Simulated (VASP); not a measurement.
Given:

```yaml
crystal:
  lattice:
    - [1.39633, 0.80617, 5.81061]
    - [-1.39633, 0.80617, 5.81061]
    - [0.00000, -1.61234, 5.81061]
  atoms:
    - { symbol: Co, position: [0.50000, 0.50000, 0.50000] }
    - { symbol: Pd, position: [0.00000, 0.00000, 0.00000] }
    - { symbol: O, position: [0.88753, 0.88753, 0.88753] }
    - { symbol: O, position: [0.11247, 0.11247, 0.11247] }
```

Level of theory: PBE GGA, VASP's PBE PAW potentials (set 64) (plane waves; VASP). Settings: 400 eV cut-off, 9×9×9 Γ-centred mesh, Fermi-Dirac smearing of 0.10 eV, potentials Co Pd O.

At this cut-off the stress carries a Pulay error, which pulls relaxed volumes low. The run has a spin-polarised start. Only Co was given a starting moment, and the run ended non-magnetic.

Task: Give the force on each atom (eV/Å).

Result: 
```json
[
 {"atom": "Co1", "Fx": "0.000", "Fy": "0.000", "Fz": "0.000"},
 {"atom": "Pd2", "Fx": "0.000", "Fy": "0.000", "Fz": "0.000"},
 {"atom": "O3", "Fx": "0.000", "Fy": "0.000", "Fz": "0.167"},
 {"atom": "O4", "Fx": "0.000", "Fy": "0.000", "Fz": "-0.167"}
]
```

Task: Give the stress tensor in GPa (positive for a compressed cell).

Result: 
```
10.71   0.00   0.00
 0.00  10.71   0.00
 0.00   0.00  16.55
```
The pressure is its mean diagonal, 12.66 GPa.

The structure comes from a computed database's CoPdO2 entry; how it stands against other phases isn't given here. The cell was rescaled from that entry and not relaxed at this level, so the pressure isn't that of the entry's own cell.
